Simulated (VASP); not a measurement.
Output of a VASP run:

**OSZICAR**
```
       N       E                     dE             d eps       ncg     rms          rms(c)
DAV:   1     0.189266615002E+03    0.18927E+03   -0.19004E+04  3360   0.519E+02
DAV:   2    -0.998059491901E+02   -0.28907E+03   -0.27499E+03  3956   0.157E+02
DAV:   3    -0.118795006782E+03   -0.18989E+02   -0.18380E+02  5352   0.307E+01
DAV:   4    -0.119520919024E+03   -0.72591E+00   -0.71883E+00  4624   0.480E+00
DAV:   5    -0.119527296615E+03   -0.63776E-02   -0.63771E-02  4100   0.502E-01    0.192E+01
DAV:   6    -0.110506805318E+03    0.90205E+01   -0.24622E+00  5520   0.456E+00    0.130E+01
DAV:   7    -0.104123811504E+03    0.63830E+01   -0.10971E+00  3912   0.406E+00    0.330E+00
DAV:   8    -0.108701366569E+03   -0.45776E+01   -0.10350E+00  4772   0.326E+00    0.248E+00
DAV:   9    -0.104023068112E+03    0.46783E+01   -0.56665E-01  3632   0.244E+00    0.110E+00
DAV:  10    -0.104116572862E+03   -0.93505E-01   -0.18341E-01  3656   0.153E+00    0.991E-01
DAV:  11    -0.104070316624E+03    0.46256E-01   -0.25727E-02  3816   0.611E-01    0.696E-01
DAV:  12    -0.104203442861E+03   -0.13313E+00   -0.21571E-01  3500   0.161E+00    0.103E+00
DAV:  13    -0.104326002810E+03   -0.12256E+00   -0.82389E-02  3460   0.991E-01    0.414E-01
DAV:  14    -0.104353119850E+03   -0.27117E-01   -0.80898E-03  3560   0.318E-01    0.237E-01
DAV:  15    -0.104362341127E+03   -0.92213E-02   -0.18851E-03  3704   0.159E-01    0.749E-02
DAV:  16    -0.104364002960E+03   -0.16618E-02   -0.25400E-04  3732   0.544E-02    0.115E-01
DAV:  17    -0.104365760525E+03   -0.17576E-02   -0.10964E-03  3476   0.119E-01    0.388E-02
DAV:  18    -0.104366015816E+03   -0.25529E-03   -0.10699E-04  3792   0.355E-02    0.359E-02
DAV:  19    -0.104365993846E+03    0.21970E-04   -0.19222E-05  3912   0.186E-02    0.255E-02
DAV:  20    -0.104365997991E+03   -0.41449E-05   -0.30530E-05  3512   0.205E-02    0.159E-02
DAV:  21    -0.104366026173E+03   -0.28182E-04   -0.23398E-05  3780   0.184E-02    0.441E-03
DAV:  22    -0.104366024609E+03    0.15645E-05   -0.25385E-06  3808   0.522E-03    0.285E-03
DAV:  23    -0.104366034918E+03   -0.10309E-04   -0.33867E-06  3488   0.650E-03    0.181E-03
DAV:  24    -0.104366034658E+03    0.25910E-06   -0.10157E-07  3664   0.119E-03    0.121E-03
DAV:  25    -0.104366034916E+03   -0.25759E-06   -0.85421E-08  3264   0.114E-03    0.657E-04
DAV:  26    -0.104366035006E+03   -0.90334E-07   -0.53125E-08  3076   0.834E-04
   1 F= -.10436604E+03 E0= -.10436604E+03  d E =-.664484E-22
 imaginary and real dielectric function
```

OUTCAR:
```
------------------------ aborting loop because EDIFF is reached ----------------------------------------
  FORCE on cell =-STRESS in cart. coord.  units (eV):
  Direction    XX          YY          ZZ          XY          YZ          ZX
  --------------------------------------------------------------------------------------
  Total       -0.0120440     -0.0120440      0.1035644      0.0000000      0.0000000     -0.0000000
  in kB       -0.1176966     -0.1176966      1.0120504      0.0000000      0.0000000     -0.0000000
  external PRESSURE =       0.2588857 kB  Pullay stress =       0.0000000 kB
  volume of cell :      163.95
      direct lattice vectors                 reciprocal lattice vectors
     4.265996951  0.000000000  0.000000000     0.234411794  0.000000000  0.000000000
     0.000000000  4.265996951  0.000000000     0.000000000  0.234411794  0.000000000
     0.000000000  0.000000000  9.009026863     0.000000000  0.000000000  0.110999780
 POSITION                                       TOTAL-FORCE (eV/Angst)
 -----------------------------------------------------------------------------------
      2.13300      0.00000      1.33504         0.000000     -0.000000     -0.019871
      0.00000      2.13300      7.67398        -0.000000      0.000000      0.019871
      2.13300      0.00000      6.06260         0.000000      0.000000      0.005989
      0.00000      2.13300      2.94643        -0.000000      0.000000     -0.005989
      2.13300      2.13300      0.00000         0.000000     -0.000000     -0.000000
      0.00000      0.00000      0.00000         0.000000      0.000000     -0.000000
 -----------------------------------------------------------------------------------
    total drift:                                0.000000     -0.000000      0.000000
  FREE ENERGIE OF THE ION-ELECTRON SYSTEM (eV)
  ---------------------------------------------------
  free  energy   TOTEN  =      -104.3660350063 eV

  energy  without entropy=     -104.3660350063  energy(sigma->0) =     -104.36603501

 plasma frequency squared (from intraband transitions) (eV^2)
  --------------------------------------------------------------------------------------
       0.000       0.000       0.000
       0.000       0.000       0.000
       0.000       0.000       0.000

 plasma frequency squared (from interband transitions, int dw w eps(2)(w)) (eV^2)
  --------------------------------------------------------------------------------------
     321.510       0.000       0.000       0.000       0.000      -0.000
       0.000      -0.000     321.510       0.000      -0.000       0.000
       0.000       0.000      -0.000      -0.000     321.635       0.000
```
(Selected blocks of OUTCAR.)

### POSCAR
```
SrIF
1
    4.2659969510     0.0000000000     0.0000000000
    0.0000000000     4.2659969510     0.0000000000
    0.0000000000     0.0000000000     9.0090268634
Sr I F
2 2 2
Direct
  0.5000000000   0.0000000000   0.1481893842
  0.0000000000   0.5000000000   0.8518106158
  0.5000000000   0.0000000000   0.6729470561
  0.0000000000   0.5000000000   0.3270529439
  0.5000000000   0.5000000000   0.0000000000
  0.0000000000   0.0000000000   0.0000000000
```

### Question
Write an INCAR and KPOINTS that could have produced this output.

### Answer
This is not unique; one that fits is the input of the run itself, r2SCAN meta-GGA, plane waves, VASP's PBE PAW potentials (set 64).

**KPOINTS**
```
kpoints
0
gamma
  7 7 3
0 0 0
```

### INCAR
```
NBANDS = 84
PREC = Accurate
SYSTEM = SrIF
LOPTICS = .TRUE.
NEDOS = 1001
METAGGA = R2SCAN
ISMEAR = 0
SIGMA = 0.01   # width (eV)
LMAXMIX = 4   # l cut-off of mixed one-centre charges
NELM = 100
ENCUT = 520   # plane-wave cut-off (eV)
LMIXTAU = .TRUE.
CSHIFT = 0.1
EDIFF = 1E-7   # SCF stop (eV)
ALGO = Normal
LCHARG = .FALSE.
LREAL = .FALSE.   # projection in real space or not
LPEAD = .TRUE.
LWAVE = .FALSE.
LASPH = .TRUE.
```

POTCAR, in this order: Sr_sv I F (PBE.64 set). Program: vasp_std.

The structure comes from a computed database's SrIF entry (P4/nmm); how it stands against other phases isn't given here. It was relaxed first.
